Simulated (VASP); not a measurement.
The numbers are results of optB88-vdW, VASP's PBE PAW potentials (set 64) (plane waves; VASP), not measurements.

Input for VASP

File KPOINTS:
```
Automatic mesh
0
Gamma
10 10 10
0 0 0
```

POSCAR:
```
Be2C
3.0638110
  0.0000000000   0.7071068540   0.7071068540
  0.7071068540   0.0000000000   0.7071068540
  0.7071068540   0.7071068540   0.0000000000
Be C
2 1
Cart
  0.3535534270   0.3535534270   0.3535534270
  1.0606602810   1.0606602810   1.0606602810
  0.0000000000   0.0000000000   0.0000000000
```

**INCAR**
```
SYSTEM = Be2C
PREC = Accurate; ENCUT = 520; LREAL = .False.
LASPH = .True.
EDIFF = 1E-7; NELM = 100; ALGO = Normal
ISMEAR = -5
GGA = BO; LUSE_VDW = .True.; AGGAC = 0.0
PARAM1 = 0.1833333333; PARAM2 = 0.22
ISIF = 2
LWAVE = .False.; LCHARG = .True.; LORBIT = 11
NEDOS = 601
LEFG = .True.
```

POTCAR, in this order: Be C (PBE.64 set). Program: vasp_std.

Output of the run:

**OUTCAR**
```
 ion  position               nearest neighbor table
   1  0.250  0.250  0.250-   3 1.88   3 1.88   3 1.88   3 1.88   2 2.17   2 2.17   2 2.17   2 2.17
                             2 2.17   2 2.17
   2  0.750  0.750  0.750-   3 1.88   3 1.88   3 1.88   3 1.88   1 2.17   1 2.17   1 2.17   1 2.17
                             1 2.17   1 2.17
   3  0.000  0.000  0.000-   1 1.88   2 1.88   2 1.88   2 1.88   2 1.88   1 1.88   1 1.88   1 1.88
  LATTYP: Found a face centered cubic cell.
 ALAT       =     4.3328835150
 Subroutine PRICEL returns:
 Original cell was already a primitive cell.
 Subroutine GETGRP returns: Found 48 space group operations
The static configuration has the point symmetry O_h .
The dynamic configuration has the point symmetry O_h .
 Subroutine INISYM returns: Found 48 space group operations
 Subroutine IBZKPT returns following result:
 Found     47 irreducible k-points:

 Following reciprocal coordinates:
            Coordinates               Weight
  0.000000  0.000000  0.000000      1.000000
  0.100000  0.000000  0.000000      8.000000
  0.200000  0.000000  0.000000      8.000000
  0.300000  0.000000  0.000000      8.000000
  0.400000  0.000000  0.000000      8.000000
  0.500000  0.000000  0.000000      4.000000
  0.100000  0.100000  0.000000      6.000000
  0.200000  0.100000  0.000000     24.000000
  0.300000  0.100000  0.000000     24.000000
  0.400000  0.100000  0.000000     24.000000
  0.500000  0.100000  0.000000     24.000000
 -0.400000  0.100000  0.000000     24.000000
 -0.300000  0.100000  0.000000     24.000000
 -0.200000  0.100000  0.000000     24.000000
 -0.100000  0.100000  0.000000     12.000000
  0.200000  0.200000  0.000000      6.000000
  0.300000  0.200000  0.000000     24.000000
  0.400000  0.200000  0.000000     24.000000
  0.500000  0.200000  0.000000     24.000000
 -0.400000  0.200000  0.000000     24.000000
 -0.300000  0.200000  0.000000     24.000000
...
```

**OSZICAR**
```
       N       E                     dE             d eps       ncg     rms          rms(c)
DAV:   1     0.742017287462E+01    0.74202E+01   -0.41042E+03   752   0.908E+02
DAV:   2    -0.162383379083E+02   -0.23659E+02   -0.23623E+02  1200   0.128E+02
DAV:   3    -0.165957835045E+02   -0.35745E+00   -0.35745E+00   904   0.169E+01
DAV:   4    -0.165976354346E+02   -0.18519E-02   -0.18519E-02  1208   0.112E+00
DAV:   5    -0.165976366668E+02   -0.12322E-05   -0.12322E-05   896   0.178E-02    0.584E+00
DAV:   6    -0.153864254867E+02    0.12112E+01   -0.52436E+00   792   0.131E+01    0.214E+00
DAV:   7    -0.153448265958E+02    0.41599E-01   -0.16776E-01  1160   0.323E+00    0.126E+00
DAV:   8    -0.153393982079E+02    0.54284E-02   -0.14051E-02   752   0.156E+00    0.187E-01
DAV:   9    -0.153394280280E+02   -0.29820E-04   -0.61719E-05  1208   0.843E-02    0.152E-01
DAV:  10    -0.153394947558E+02   -0.66728E-04   -0.28600E-04   800   0.153E-01    0.230E-02
DAV:  11    -0.153394822342E+02    0.12522E-04   -0.61688E-05   864   0.454E-02    0.561E-03
DAV:  12    -0.153394826380E+02   -0.40385E-06   -0.22667E-06   960   0.154E-02    0.161E-03
DAV:  13    -0.153394827385E+02   -0.10048E-06   -0.37872E-07   928   0.418E-03    0.578E-04
DAV:  14    -0.153394827676E+02   -0.29125E-07   -0.10270E-08   464   0.927E-04
   1 F= -.15339483E+02 E0= -.15339483E+02  d E =0.000000E+00
```

File OUTCAR:
```
------------------------ aborting loop because EDIFF is reached ----------------------------------------
  FORCE on cell =-STRESS in cart. coord.  units (eV):
  Direction    XX          YY          ZZ          XY          YZ          ZX
  --------------------------------------------------------------------------------------
  Total        0.0017328      0.0017328      0.0017328     -0.0000000      0.0000000      0.0000000
  in kB        0.1365143      0.1365143      0.1365143     -0.0000000      0.0000000      0.0000000
  external PRESSURE =       0.1365143 kB  Pullay stress =       0.0000000 kB
  volume of cell :       20.34
      direct lattice vectors                 reciprocal lattice vectors
     0.000000000  2.166441757  2.166441757    -0.230793188  0.230793188  0.230793188
     2.166441757  0.000000000  2.166441757     0.230793188 -0.230793188  0.230793188
     2.166441757  2.166441757  0.000000000     0.230793188  0.230793188 -0.230793188
  FREE ENERGIE OF THE ION-ELECTRON SYSTEM (eV)
  ---------------------------------------------------
  free  energy   TOTEN  =       -15.3394827676 eV

  energy  without entropy=      -15.3394827676  energy(sigma->0) =      -15.33948277

 total charge

# of ion       s       p       d       tot
------------------------------------------
    1        0.422   0.821   0.000   1.243
    2        0.422   0.821   0.000   1.243
    3        0.805   1.720   0.000   2.524
--------------------------------------------------
tot          1.648   3.362   0.000   5.010

 Electric field gradients after diagonalization (V/A^2)
 (convention: |V_zz| > |V_xx| > |V_yy|)
----------------------------------------------------------------------
 ion       V_xx      V_yy      V_zz     asymmetry (V_yy - V_xx)/ V_zz
----------------------------------------------------------------------
   1      -0.000    -0.000     0.000       0.000
   2      -0.000    -0.000     0.000       0.000
   3      -0.000    -0.000     0.000       0.000
```
(Selected blocks of OUTCAR.)

The compound is Be2C in the antifluorite structure. It was relaxed first.
